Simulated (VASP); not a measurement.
# TaBe (Fm-3m) in VASP: notebook

Aim: see how the results for TaBe move with the level of theory and the settings. Levels: PBE, PBEsol. Tasks: relaxation of cell and atoms, relaxation of the atoms.

Everything below comes from runs of VASP 6.6.1. Logs are shortened: lines on timing, memory, paths and dates and some standing lists are left out, and cuts for length are marked.

## (1) Starting point

Symmetry: Fm-3m, No. 225, cubic system. Conventional cell: a = 4.334 Å, b = 4.334 Å, c = 4.334 Å, α = 90.00°, β = 90.00°, γ = 90.00°. Ta (site symmetry m-3m) is surrounded by 6 Be at 2.17 Å. Around Be (site symmetry m-3m) lie 6 Ta at 2.17 Å.

The cell was built by a generator and needn't be a form met in nature.

## (2) Relaxation of cell and atoms, PBE

Contents of INCAR:

```
SYSTEM = TaBe
PREC     = Accurate       ! precision mode
ENCUT    = 600            ! plane-wave cutoff, eV
EDIFF    = 1E-6           ! SCF threshold, eV
ISMEAR   = 1              ! smearing method
SIGMA    = 0.1            ! smearing width, eV
LREAL    = .FALSE.        ! projectors in reciprocal space
LASPH    = .TRUE.         ! aspherical terms in the spheres
NELM     = 60             ! most SCF steps
ALGO     = Fast           ! electronic algorithm
ISIF     = 3              ! what is computed and relaxed
LWAVE    = .FALSE.        ! write WAVECAR
LCHARG   = .FALSE.        ! write CHGCAR
GGA      = PE             ! functional
IBRION   = 2              ! ionic algorithm
NSW      = 40             ! ionic steps
EDIFFG   = -0.02          ! ionic threshold
```

Contents of KPOINTS:

```
Automatic mesh
0
G
  11 11 11
  0 0 0
```

Contents of POSCAR:

```
TaBe
1.0
    0.0000000000      2.1670045700      2.1670045700
    2.1670045700      0.0000000000      2.1670045700
    2.1670045700      2.1670045700      0.0000000000
Ta Be
1 1
Direct
    0.5000000000      0.5000000000      0.5000000000
    0.0000000000      0.0000000000      0.0000000000
```

Potentials or basis: VASP PAW PBE potentials, release 64 (Ta_pv, Be).

Started as:

```bash
> cat potpaw_PBE.64/Ta_pv/POTCAR potpaw_PBE.64/Be/POTCAR > POTCAR
> mpirun -np 1 vasp_std > vasp.out
```

OUTCAR:

```text
SYSTEM = TaBe
   PREC = Accurate
   ENCUT = 600
   EDIFF = 1E-6
   ISMEAR = 1
   LREAL = .FALSE.
   LASPH = .TRUE.
   NELM = 60
   ISIF = 3
   GGA = PE
   IBRION = 2
   NSW = 40
   EDIFFG = -0.02

 ion  position               nearest neighbor table
   1  0.500  0.500  0.500-   2 2.17   2 2.17   2 2.17   2 2.17   2 2.17   2 2.17
   2  0.000  0.000  0.000-   1 2.17   1 2.17   1 2.17   1 2.17   1 2.17   1 2.17

  LATTYP: Found a face centered cubic cell.
 ALAT       =     4.3340091400

  Lattice vectors:

 A1 = (   0.0000000000,   2.1670045700,   2.1670045700)
 A2 = (   2.1670045700,   0.0000000000,   2.1670045700)
 A3 = (   2.1670045700,   2.1670045700,   0.0000000000)

Analysis of symmetry for initial positions (statically):
=====================================================================
 Subroutine PRICEL returns:
 Original cell was already a primitive cell.

 Routine SETGRP: Setting up the symmetry group for a
 face centered cubic supercell.

 Subroutine GETGRP returns: Found 48 space group operations
 (whereof 48 operations were pure point group operations)
 out of a pool of 48 trial point group operations.

The static configuration has the point symmetry O_h .

Analysis of symmetry for dynamics (positions and initial velocities):
=====================================================================
 Subroutine PRICEL returns:
 Original cell was already a primitive cell.

 Routine SETGRP: Setting up the symmetry group for a
 face centered cubic supercell.

 Subroutine GETGRP returns: Found 48 space group operations
 (whereof 48 operations were pure point group operations)
 out of a pool of 48 trial point group operations.

The dynamic configuration has the point symmetry O_h .

 Subroutine INISYM returns: Found 48 space group operations
 (whereof 48 operations are pure point group operations),
 and found     1 'primitive' translations

----------------------------------------------------------------------------------------

                                     Primitive cell

  volume of cell :      20.3521

  direct lattice vectors                    reciprocal lattice vectors
     0.000000000  2.167004570  2.167004570    -0.230733247  0.230733247  0.230733247
     2.167004570  0.000000000  2.167004570     0.230733247 -0.230733247  0.230733247
     2.167004570  2.167004570  0.000000000     0.230733247  0.230733247 -0.230733247

  length of vectors
     3.064607253  3.064607253  3.064607253     0.399641706  0.399641706  0.399641706

  position of ions in fractional coordinates (direct lattice)
     0.500000000  0.500000000  0.500000000
     0.000000000  0.000000000  0.000000000

  ion indices of the primitive-cell ions
   primitive index   ion index
                 1           1
                 2           2

----------------------------------------------------------------------------------------

 KPOINTS: Automatic mesh

Automatic generation of k-mesh.
 Grid dimensions read from file:
 generate k-points for:   11   11   11

 Generating k-lattice:

  Cartesian coordinates                     Fractional coordinates (reciprocal lattice)
    -0.020975750  0.020975750  0.020975750     0.090909091  0.000000000  0.000000000
     0.020975750 -0.020975750  0.020975750     0.000000000  0.090909091  0.000000000
     0.020975750  0.020975750 -0.020975750     0.000000000  0.000000000  0.090909091

  Length of vectors
     0.036331064  0.036331064  0.036331064

  Shift w.r.t. Gamma in fractional coordinates (k-lattice)
     0.000000000  0.000000000  0.000000000

 Subroutine IBZKPT returns following result:
 ===========================================

 Found     56 irreducible k-points:

 Following reciprocal coordinates:
            Coordinates               Weight
  0.000000  0.000000  0.000000      1.000000
  0.090909  0.000000  0.000000      8.000000
  0.181818  0.000000  0.000000      8.000000
  0.272727  0.000000  0.000000      8.000000
  0.363636  0.000000  0.000000      8.000000
  0.454545  0.000000  0.000000      8.000000
[... 16 lines left out ...]
 -0.272727  0.181818  0.000000     24.000000
 -0.181818  0.181818  0.000000     12.000000
 [... further k-points ...]
   k-points           NKPTS =     56   k-points in BZ     NKDIM =     56   number of bands    NBANDS=     10
   number of dos      NEDOS =    301   number of ions     NIONS =      2
   total plane-waves  NPLWV =  13824
   dimension x,y,z NGX =    24 NGY =   24 NGZ =   24
   dimension x,y,z NGXF=    48 NGYF=   48 NGZF=   48
   ions per type =               1   1
   NGX,Y,Z   is equivalent  to a cutoff of  13.02, 13.02, 13.02 a.u.
   NGXF,Y,Z  is equivalent  to a cutoff of  26.04, 26.04, 26.04 a.u.
 SYSTEM =  TaBe
   PREC   = accura    normal or accurate (medium, high low for compatibility)
   ISTART =      0    job   : 0-new  1-cont  2-samecut
   ICHARG =      2    charge: 1-file 2-atom 10-const
   ISPIN  =      1    spin polarized calculation?
   LNONCOLLINEAR =      F non collinear calculations
   LSORBIT =      F    spin-orbit coupling
   LASPH  =      T    aspherical Exc in radial PAW
   ENCUT  =  600.0 eV  44.10 Ry    6.64 a.u.   6.12  6.12  6.12*2*pi/ulx,y,z
   NELM   =     60;   NELMIN=  2; NELMDL= -5     # of ELM steps
   EDIFF  = 0.1E-05   stopping-criterion for ELM
   LREAL  =      F    real-space projection
   EDIFFG = -.2E-01   stopping-criterion for IOM
   NSW    =     40    number of steps for IOM
   IBRION =      2    ionic relax: 0-MD 1-quasi-New 2-CG
   NFREE  =      1    steps in history (QN), initial steepest desc. (CG)
   ISIF   =      3    stress and relaxation
   ISYM   =      2    0-nonsym 1-usesym 2-fastsym
   POTIM  = 0.5000    time-step for ionic-motion
   TEBEG  =    0.0;   TEEND  =   0.0 temperature during run
   PSTRESS=    0.0 pullay stress
   NELECT =      13.0000    total number of electrons
   NUPDOWN=      -1.0000    fix difference up-down
   EMIN   =  10.00;   EMAX   =-10.00  energy-range for DOS
   EFERMI =   0.00;   METHOD = LEGACY
   ISMEAR =     1;   SIGMA  =   0.10  broadening in eV -4-tet -1-fermi 0-gaus
   EFERMI_NEDOS =   21; number of points for ismear=-14 and -15
   IALGO  =     68    algorithm
   IMIX   =      4    mixing-type and parameters
     AMIX     =   0.40;   BMIX     =  1.00
     AMIX_MAG =   1.60;   BMIX_MAG =  1.00
  volume/ion in A,a.u.               =      10.18        68.67
  Fermi-wavevector in a.u.,A,eV,Ry     =   1.409893  2.664311 27.045633  1.987798
  Thomas-Fermi vector in A             =   2.531902
   LORBIT       =      0    0 simple, 1 ext, 2 COOP (PROOUT), +10 PAW based schemes
   GGA     = PE    functional components
   LHFCALC =     F    Hartree Fock is set to
   AEXX    =    0.0000 exact exchange contribution
   IVDW    =     0    specifies the selected vdW correction
   LEPSILON=     F    determine dielectric tensor
   LRPA    =     F    only Hartree local field effects (RPA)
 conjugate gradient relaxation of ions
 non-spin polarized calculation
 RMM-DIIS sequential band-by-band and
 Methfessel and Paxton  Order N= 1 SIGMA  =   0.10
  energy-cutoff  :      600.00
  volume of cell :       20.35
 maximum number of plane-waves:       690
   NGX = 13   NGY = 13   NGZ = 13

--------------------------------------- Ionic step        1  -------------------------------------------

 number of electron      13.0000000 magnetization

 Free energy of the ion-electron system (eV)
  ---------------------------------------------------
  ext. energy  EPLUGINS =         0.00000000
  ---------------------------------------------------
  free energy    TOTEN  =       -13.28338472 eV

  energy without entropy =      -13.28164686  energy(sigma->0) =      -13.28280543

------------------------ aborting loop because EDIFF is reached ----------------------------------------

  FORCE on cell =-STRESS in cart. coord.  units (eV):
  Direction    XX          YY          ZZ          XY          YZ          ZX
  --------------------------------------------------------------------------------------
  -------------------------------------------------------------------------------------
  Total       11.6683736     11.6683736     11.6683736      0.0000000      0.0000000      0.0000000
  in kB      918.5682548    918.5682548    918.5682548      0.0000000      0.0000000      0.0000000
  external PRESSURE =     918.5682548 kB  Pullay stress =       0.0000000 kB
[... 21 lines left out ...]
  energy  without entropy=      -13.2816468565  energy(sigma->0) =      -13.28280543

--------------------------------------- Ionic step        2  -------------------------------------------

 number of electron      12.9999998 magnetization

 E-fermi :   2.0999     XC(G=0):  -9.8396

 val. band max:        2.0962252454   @ k =   0.3636   0.1818   0.0909
 cond. band min:       2.1160353624   @ k =   0.1818   0.0909   0.0000
 fundamental gap:      0.0198101170
 Fermi energy:         2.0999100543

 k-point     1 :       0.0000    0.0000    0.0000
  band No.  band energies     occupation
      1     -32.8523      2.00000
      2     -32.8523      2.00000
      3     -32.8523      2.00000
      4      -4.3121      2.00000
      5       2.5631     -0.00000
      6       2.5631     -0.00000
      7       2.5631     -0.00000
      8       3.1909     -0.00000
      9       3.1909     -0.00000
     10       6.8998      0.00000
[... 404 lines left out ...]
  energy  without entropy=      -14.9208240817  energy(sigma->0) =      -14.92165362

--------------------------------------- Ionic step        5  -------------------------------------------

 number of electron      13.0000003 magnetization

 Free energy of the ion-electron system (eV)
  ---------------------------------------------------
  ext. energy  EPLUGINS =         0.00000000
  ---------------------------------------------------
  free energy    TOTEN  =       -14.92317310 eV

  energy without entropy =      -14.92190408  energy(sigma->0) =      -14.92275009

 E-fermi :   4.6994     XC(G=0): -11.6707

 val. band max:        4.6974303477   @ k =  -0.0909   0.0909   0.0000
 cond. band min:       4.7022558575   @ k =   0.3636   0.1818   0.0909
 fundamental gap:      0.0048255098
 Fermi energy:         4.6993521802

 k-point     1 :       0.0000    0.0000    0.0000
  band No.  band energies     occupation
      1     -28.9133      2.00000
      2     -28.9133      2.00000
      3     -28.9133      2.00000
      4      -3.2880      2.00000
      5       5.3343     -0.00000
      6       5.3343     -0.00000
      7       5.3343     -0.00000
      8       6.7436      0.00000
      9       6.7436      0.00000
     10      10.9707      0.00000
[... 328 lines left out ...]
  FREE ENERGIE OF THE ION-ELECTRON SYSTEM (eV)
  ---------------------------------------------------
  free  energy   TOTEN  =       -14.9231731003 eV

  energy  without entropy=      -14.9219040804  energy(sigma->0) =      -14.92275009

 reached required accuracy - stopping structural energy minimisation
```

Wall time 28 s (1 thread of Intel Xeon 6975P-C (Granite Rapids), shared host); peak memory 0.15 GiB.

What came out:

```
Free energy                            : -14.9232 eV
Relaxed volume                         : 13.86 Å³/atom
Relaxed cell                           : a = 3.397 Å, b = 3.397 Å, c = 3.397 Å, α = 60.00°, β = 60.00°, γ = 60.00°
Space group after relaxing (to 0.05 Å) : Fm-3m (No. 225)
Energy gained by relaxing              : 819.9 meV/atom
Ionic steps                            : 5
Pressure after relaxing                : 0.0 GPa
Band gap on the k mesh                 : none (metal or under the smearing width)
```

The path:
```csv
step,energy change (eV),largest force (eV/Å),pressure (GPa),volume (Å³)
1,0.0000,0.0000,91.86,20.35
2,0.3332,0.0000,-28.94,42.83
3,-1.6287,0.0000,-4.25,28.52
4,-1.6387,0.0000,-1.39,27.97
5,-1.6398,0.0000,0.02,27.72
```

Final structure:
```yaml
crystal:
  lattice:
    - [0.00000, 2.40211, 2.40211]
    - [2.40211, 0.00000, 2.40211]
    - [2.40211, 2.40211, 0.00000]
  atoms:
    - { symbol: Ta, position: [0.50000, 0.50000, 0.50000] }
    - { symbol: Be, position: [0.00000, 0.00000, 0.00000] }
```

Caveat: the volume moved by over 15 % at a fixed basis, so the end points are rough. Spin-orbit coupling is left out, which matters for the levels of Ta.

## (3) Relaxation of the atoms, PBEsol

Contents of INCAR:

```
  PREC = Accurate
  ENCUT = 520
  EDIFF = 1E-6
  ISMEAR = 1
  SIGMA = 0.1
  LREAL = False
  LASPH = True
  NELM = 60
  ALGO = Fast
  ISIF = 2
  LWAVE = False
  LCHARG = False
  GGA = PS
  IBRION = 2
  NSW = 40
  EDIFFG = -0.02
```

Contents of KPOINTS:

```
regular mesh
0
Gamma
  11 11 11
```

POSCAR is that of step 2.

Potentials or basis: VASP PAW PBE potentials, release 64 (Ta_pv, Be).

Started as:

```bash
> cat potpaw_PBE.64/Ta_pv/POTCAR potpaw_PBE.64/Be/POTCAR > POTCAR
> mpirun -np 1 vasp_std > vasp.out
```

Wall time 4.9 s (1 thread of Intel Xeon 6975P-C (Granite Rapids), shared host); peak memory 0.14 GiB.

Results (log left out):

```yaml
Free_energy: -14.4269 eV
Pressure_after_relaxing: 84.3 GPa
Band_gap_on_the_k_mesh: none (metal or under the smearing width)
```

Final structure:
```cif
data_structure
_symmetry_space_group_name_H-M 'P 1'
_symmetry_Int_Tables_number 1
_cell_length_a 3.0646
_cell_length_b 3.0646
_cell_length_c 3.0646
_cell_angle_alpha 60.000
_cell_angle_beta 60.000
_cell_angle_gamma 60.000
_cell_volume 20.35
loop_
_atom_site_label
_atom_site_type_symbol
_atom_site_fract_x
_atom_site_fract_y
_atom_site_fract_z
_atom_site_occupancy
Ta1 Ta 0.50000 0.50000 0.50000 1
Be1 Be 0.00000 0.00000 0.00000 1
```

Levels at points of the mesh, in eV from the Fermi level:
```csv
k point,band 3,band 4,band 5,band 6,band 7,band 8,band 9,band 10
"(0.00, 0.00, 0.00)",-32.32,-8.92,0.61,0.61,0.61,2.93,2.93,7.50
```

Caveat: the relaxation stopped at its first step, so nothing moved; the pressure on the cell as given is tens of GPa; the PAW data sets were made with another functional, which shifts forces and pressure a little. The run has no spin-orbit coupling, so splittings on Ta are missing.

## (4) The reference run

An earlier run on the cell as given: functional PBE; potentials or basis VASP PAW PBE potentials, release 64 (Ta_pv, Be); cutoff 520 eV; k mesh 11 × 11 × 11; occupations fermi-dirac, width 0.05 eV; no spin polarisation.

- Pressure: 91.9 GPa
- Band gap on the k mesh: none (metal or under the smearing width)

## (5) Summary

| task | level | cell | cutoff (eV) | smearing | gap on the mesh (eV) | pressure (GPa) |
| --- | --- | --- | --- | --- | --- | --- |
| relaxation of cell and atoms | PBE | relaxed | 600 | methfessel-paxton 0.1 eV | none | 0.0 |
| relaxation of the atoms | PBEsol | atoms relaxed | 520 | methfessel-paxton 0.1 eV | none | 84.3 |
| single point | PBE | as given | 520 | fermi-dirac 0.05 eV | none | 91.9 |

Alike in all rows: potentials or basis VASP PAW PBE potentials, release 64 (Ta_pv, Be); no spin polarisation; k mesh 11 × 11 × 11.

Caveats: the pressure on the cell as given is tens of GPa (some runs); the volume moved by over 15 % at a fixed basis, so the end points are rough (some runs); the relaxation stopped at its first step, so nothing moved (some runs); the PAW data sets were made with another functional, which shifts forces and pressure a little (some runs).

Absolute energies hang on the potentials; compare differences alone.
